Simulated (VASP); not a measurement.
# Li4GeN2 (Cmmm) in VASP: a series of runs

One crystal, Li4GeN2, is run at these levels: PBE; tasks: relaxation of cell and atoms.

All numbers are computed with VASP 6.6.1; they aren't measurements. Logs are shortened: lines on timing, memory, paths and dates and some standing lists are left out, and cuts for length are marked.

## 1. Starting point

The structure is orthorhombic, space group Cmmm (No. 65). Conventional cell: a = 5.179 Å, b = 6.422 Å, c = 5.150 Å, α = 90.00°, β = 90.00°, γ = 90.00°. Li (site symmetry 2) is surrounded by 4 N at 2.40 Å and 4 Li at 2.46 to 2.69 Å and 2 Ge at 2.46 Å. Ge (site symmetry mmm) has 8 Li at 2.46 Å and 2 N at 2.57 Å as nearest neighbours. Around N (site symmetry mmm) lie 8 Li at 2.40 Å and 2 N at 2.59 Å. N (site symmetry mmm) has 8 Li at 2.40 Å and 2 Ge at 2.57 Å and 2 N at 2.59 Å as nearest neighbours.

The cell was built by a generator and needn't be a form met in nature.

## 2. Relaxation of cell and atoms, PBE

Contents of INCAR:

```
PREC = Normal
ENCUT = 520
EDIFF = 1E-4
ISMEAR = 0
SIGMA = 0.15
LREAL = F
LASPH = T
NELM = 60
ALGO = Fast
ISIF = 3
LWAVE = F
LCHARG = F
GGA = PE
IBRION = 2
NSW = 24
EDIFFG = -0.08
```

Contents of KPOINTS:

```
Automatic mesh
0
Gamma
  4 4 3
```

Contents of POSCAR:

```
Li4GeN2
1.0
    2.5895352400     -3.2107941800      0.0000000000
    2.5895352400      3.2107941800      0.0000000000
    0.0000000000      0.0000000000      5.1497328600
Li Ge N
4 1 2
Direct
    0.0000000000      0.5000000000      0.7609977400
    0.5000000000      0.0000000000      0.2390022600
    0.0000000000      0.5000000000      0.2390022600
    0.5000000000      0.0000000000      0.7609977400
    0.0000000000      0.0000000000      0.5000000000
    0.5000000000      0.5000000000      0.0000000000
    0.0000000000      0.0000000000      0.0000000000
```

Potentials or basis: VASP PAW PBE potentials, release 64 (Li_sv, Ge_d, N).

Started as:

```
> cat potpaw_PBE.64/Li_sv/POTCAR potpaw_PBE.64/Ge_d/POTCAR potpaw_PBE.64/N/POTCAR > POTCAR
> mpirun -np 1 vasp_std > vasp.out
```

OUTCAR:

```text
PREC = Normal
   ENCUT = 520
   EDIFF = 1E-4
   ISMEAR = 0
   LREAL = F
   LASPH = T
   NELM = 60
   ISIF = 3
   GGA = PE
   IBRION = 2
   NSW = 24
   EDIFFG = -0.08

 ion  position               nearest neighbor table
   1  0.000  0.500  0.761-   3 2.46   5 2.46   5 2.46   4 2.59   4 2.59
   2  0.500  0.000  0.239-   4 2.46   5 2.46   5 2.46   3 2.59   3 2.59
   3  0.000  0.500  0.239-   1 2.46   5 2.46   5 2.46   2 2.59   2 2.59
   4  0.500  0.000  0.761-   2 2.46   5 2.46   5 2.46   1 2.59   1 2.59
   5  0.000  0.000  0.500-   1 2.46   2 2.46   3 2.46   4 2.46   1 2.46   3 2.46   2 2.46   4 2.46

   6  0.500  0.500  0.000-
   7  0.000  0.000  0.000-

  LATTYP: Found a base centered orthorhombic cell.
 ALAT       =     5.1790704800
 B/A-ratio  =     1.2399113673
 C/A-ratio  =     0.9943353503

  Lattice vectors:

 A1 = (   2.5895352400,  -3.2107941800,   0.0000000000)
 A2 = (   2.5895352400,   3.2107941800,   0.0000000000)
 A3 = (   0.0000000000,   0.0000000000,   5.1497328600)

Analysis of symmetry for initial positions (statically):
=====================================================================
 Subroutine PRICEL returns:
 Original cell was already a primitive cell.

 Routine SETGRP: Setting up the symmetry group for a
 base centered orthorhombic supercell.

 Subroutine GETGRP returns: Found  8 space group operations
 (whereof  8 operations were pure point group operations)
 out of a pool of  8 trial point group operations.

The static configuration has the point symmetry D_2h.

Analysis of symmetry for dynamics (positions and initial velocities):
=====================================================================
 Subroutine PRICEL returns:
 Original cell was already a primitive cell.

 Routine SETGRP: Setting up the symmetry group for a
 base centered orthorhombic supercell.

 Subroutine GETGRP returns: Found  8 space group operations
 (whereof  8 operations were pure point group operations)
 out of a pool of  8 trial point group operations.

The dynamic configuration has the point symmetry D_2h.

 Subroutine INISYM returns: Found  8 space group operations
 (whereof  8 operations are pure point group operations),
 and found     1 'primitive' translations

----------------------------------------------------------------------------------------

                                     Primitive cell

  volume of cell :      85.6345

  direct lattice vectors                    reciprocal lattice vectors
     2.589535240 -3.210794180  0.000000000     0.193084841 -0.155724712  0.000000000
     2.589535240  3.210794180  0.000000000     0.193084841  0.155724712  0.000000000
     0.000000000  0.000000000  5.149732860     0.000000000  0.000000000  0.194184830

  length of vectors
     4.124911154  4.124911154  5.149732860     0.248056328  0.248056328  0.194184830

  position of ions in fractional coordinates (direct lattice)
     1.000000000  0.500000000  0.760997740
     0.500000000  1.000000000  0.239002260
     1.000000000  0.500000000  0.239002260
     0.500000000  1.000000000  0.760997740
     0.000000000  0.000000000  0.500000000
     0.500000000  0.500000000  0.000000000
     0.000000000  0.000000000  0.000000000

  ion indices of the primitive-cell ions
   primitive index   ion index
                 1           1
                 2           2
                 3           3
                 4           4
                 5           5
                 6           6
                 7           7

----------------------------------------------------------------------------------------

 KPOINTS: Automatic mesh

Automatic generation of k-mesh.
 Grid dimensions read from file:
 generate k-points for:    4    4    3

 Generating k-lattice:

  Cartesian coordinates                     Fractional coordinates (reciprocal lattice)
     0.048271210 -0.038931178  0.000000000     0.250000000 -0.000000000  0.000000000
     0.048271210  0.038931178  0.000000000    -0.000000000  0.250000000  0.000000000
     0.000000000  0.000000000  0.064728277     0.000000000  0.000000000  0.333333333

  Length of vectors
     0.062014082  0.062014082  0.064728277

  Shift w.r.t. Gamma in fractional coordinates (k-lattice)
     0.000000000  0.000000000  0.000000000

 Subroutine IBZKPT returns following result:
 ===========================================

 Found     14 irreducible k-points:

 Following reciprocal coordinates:
            Coordinates               Weight
  0.000000  0.000000  0.000000      1.000000
  0.250000  0.000000  0.000000      4.000000
  0.500000  0.000000  0.000000      2.000000
  0.250000  0.250000  0.000000      2.000000
  0.500000  0.250000  0.000000      4.000000
 -0.250000  0.250000  0.000000      2.000000
  0.500000  0.500000  0.000000      1.000000
  0.000000  0.000000  0.333333      2.000000
  0.250000  0.000000  0.333333      8.000000
  0.500000  0.000000  0.333333      4.000000
  0.250000  0.250000  0.333333      4.000000
  0.500000  0.250000  0.333333      8.000000
 -0.250000  0.250000  0.333333      4.000000
  0.500000  0.500000  0.333333      2.000000
   k-points           NKPTS =     14   k-points in BZ     NKDIM =     14   number of bands    NBANDS=     22
   number of dos      NEDOS =    301   number of ions     NIONS =      7
   total plane-waves  NPLWV =  17280
   dimension x,y,z NGX =    24 NGY =   24 NGZ =   30
   dimension x,y,z NGXF=    48 NGYF=   48 NGZF=   60
   ions per type =               4   1   2
   NGX,Y,Z   is equivalent  to a cutoff of   9.67,  9.67,  9.68 a.u.
   NGXF,Y,Z  is equivalent  to a cutoff of  19.35, 19.35, 19.37 a.u.
 SYSTEM =  unknown system
   PREC   = normal    normal or accurate (medium, high low for compatibility)
   ISTART =      0    job   : 0-new  1-cont  2-samecut
   ICHARG =      2    charge: 1-file 2-atom 10-const
   ISPIN  =      1    spin polarized calculation?
   LNONCOLLINEAR =      F non collinear calculations
   LSORBIT =      F    spin-orbit coupling
   LASPH  =      T    aspherical Exc in radial PAW
   ENCUT  =  520.0 eV  38.22 Ry    6.18 a.u.   7.67  7.67  9.58*2*pi/ulx,y,z
   NELM   =     60;   NELMIN=  2; NELMDL= -5     # of ELM steps
   EDIFF  = 0.1E-03   stopping-criterion for ELM
   LREAL  =      F    real-space projection
   EDIFFG = -.8E-01   stopping-criterion for IOM
   NSW    =     24    number of steps for IOM
   IBRION =      2    ionic relax: 0-MD 1-quasi-New 2-CG
   NFREE  =      1    steps in history (QN), initial steepest desc. (CG)
   ISIF   =      3    stress and relaxation
   ISYM   =      2    0-nonsym 1-usesym 2-fastsym
   POTIM  = 0.5000    time-step for ionic-motion
   TEBEG  =    0.0;   TEEND  =   0.0 temperature during run
   PSTRESS=    0.0 pullay stress
   NELECT =      36.0000    total number of electrons
   NUPDOWN=      -1.0000    fix difference up-down
   EMIN   =  10.00;   EMAX   =-10.00  energy-range for DOS
   EFERMI =   0.00;   METHOD = LEGACY
   ISMEAR =     0;   SIGMA  =   0.15  broadening in eV -4-tet -1-fermi 0-gaus
   EFERMI_NEDOS =   21; number of points for ismear=-14 and -15
   IALGO  =     68    algorithm
   IMIX   =      4    mixing-type and parameters
     AMIX     =   0.40;   BMIX     =  1.00
     AMIX_MAG =   1.60;   BMIX_MAG =  1.00
  volume/ion in A,a.u.               =      12.23        82.56
  Fermi-wavevector in a.u.,A,eV,Ry     =   1.226383  2.317527 20.463359  1.504014
  Thomas-Fermi vector in A             =   2.361386
   LORBIT       =      0    0 simple, 1 ext, 2 COOP (PROOUT), +10 PAW based schemes
   GGA     = PE    functional components
   LHFCALC =     F    Hartree Fock is set to
   AEXX    =    0.0000 exact exchange contribution
   IVDW    =     0    specifies the selected vdW correction
   LEPSILON=     F    determine dielectric tensor
   LRPA    =     F    only Hartree local field effects (RPA)
 conjugate gradient relaxation of ions
 non-spin polarized calculation
 RMM-DIIS sequential band-by-band and
 Gauss-broadening in eV      SIGMA  =   0.15
  energy-cutoff  :      520.00
  volume of cell :       85.63
 maximum number of plane-waves:      2337
   NGX = 15   NGY = 15   NGZ = 19

--------------------------------------- Ionic step        1  -------------------------------------------

 number of electron      35.9999967 magnetization

 Free energy of the ion-electron system (eV)
  ---------------------------------------------------
  ext. energy  EPLUGINS =         0.00000000
  ---------------------------------------------------
  free energy    TOTEN  =       -25.99858257 eV

  energy without entropy =      -25.93435228  energy(sigma->0) =      -25.96646742

------------------------ aborting loop because EDIFF is reached ----------------------------------------

  FORCE on cell =-STRESS in cart. coord.  units (eV):
  Direction    XX          YY          ZZ          XY          YZ          ZX
  --------------------------------------------------------------------------------------
  -------------------------------------------------------------------------------------
  Total       -2.2229684     -1.8733215     -3.2023021      0.0000000      0.0000000      0.0000000
  in kB      -41.5905716    -35.0488614    -59.9133895      0.0000000      0.0000000      0.0000000
  external PRESSURE =     -45.5176075 kB  Pullay stress =       0.0000000 kB
[... 104 lines left out ...]
  FREE ENERGIE OF THE ION-ELECTRON SYSTEM (eV)
  ---------------------------------------------------
  free  energy   TOTEN  =       -26.5761368822 eV

  energy  without entropy=      -26.5571973524  energy(sigma->0) =      -26.56666712

 E-fermi :   3.4693     XC(G=0): -10.0293

 val. band max:        3.4625864097   @ k =  -0.2500   0.2500   0.0000
 cond. band min:       3.4777954399   @ k =  -0.2500   0.2500   0.3333
 fundamental gap:      0.0152090302
 Fermi energy:         3.4692540772

 k-point     1 :       0.0000    0.0000    0.0000
  band No.  band energies     occupation
      1     -41.6203      2.00000
      2     -41.5336      2.00000
      3     -41.3713      2.00000
      4     -41.3023      2.00000
      5     -21.0206      2.00000
      6     -21.0086      2.00000
[... 339 lines left out ...]
     21       6.5145      0.00000
     22       7.8140      0.00000

[... ionic steps 4 to 8 ...]

--------------------------------------- Ionic step        9  -------------------------------------------

 number of electron      36.0000102 magnetization

------------------------ aborting loop because EDIFF is reached ----------------------------------------
[... 77 lines left out ...]
--------------------------------------- Ionic step       11  -------------------------------------------

 number of electron      36.0000075 magnetization

 Free energy of the ion-electron system (eV)
  ---------------------------------------------------
  ext. energy  EPLUGINS =         0.00000000
  ---------------------------------------------------
  free energy    TOTEN  =       -27.11878241 eV

  energy without entropy =      -27.08533084  energy(sigma->0) =      -27.10205663

 E-fermi :   3.2938     XC(G=0):  -9.8941

 val. band max:        3.1851596995   @ k =  -0.2500   0.2500   0.0000
 cond. band min:       3.3416178151   @ k =   0.5000   0.2500   0.0000
 fundamental gap:      0.1564581156
 Fermi energy:         3.2938207306

 k-point     1 :       0.0000    0.0000    0.0000
  band No.  band energies     occupation
      1     -41.7193      2.00000
      2     -41.6232      2.00000
      3     -41.5138      2.00000
      4     -41.4349      2.00000
      5     -21.3603      2.00000
      6     -21.3487      2.00000
[... 373 lines left out ...]
  FREE ENERGIE OF THE ION-ELECTRON SYSTEM (eV)
  ---------------------------------------------------
  free  energy   TOTEN  =       -27.1187824118 eV

  energy  without entropy=      -27.0853308424  energy(sigma->0) =      -27.10205663

 reached required accuracy - stopping structural energy minimisation
```

It took 1.8 min on 1 thread of Intel Xeon 6975P-C (Granite Rapids), shared host; peak memory 0.16 GiB.

The run converged, but some of its settings lie outside the range that counts as converged, so its numbers aren't taken as properties of the crystal.

Results:

| Item | Value |
| --- | --- |
| Free energy | -27.1188 eV |
| Relaxed volume | 10.97 Å³/atom |
| Relaxed cell | a = 3.865 Å, b = 3.865 Å, c = 5.288 Å, α = 90.00°, β = 90.00°, γ = 103.53° |
| Space group after relaxing (to 0.05 Å) | Cmmm (No. 65) |
| Energy gained by relaxing | 160.0 meV/atom |
| Ionic steps | 11 |
| Largest force after relaxing | 0.049 eV/Å |
| Band gap on the k mesh | none (metal or under the smearing width) |

Caveat: the k mesh is coarse (spacing up to 0.41 Å⁻¹), so the values aren't converged; the cutoff is under 1.25 times the usual one of these potentials, so pressure, stress and relaxed cells hold a basis-set (Pulay) error; the relaxation stopped at a loose force limit of 0.08 eV/Å, so its end isn't a converged minimum.

(Part 1 of 2 ends here.)
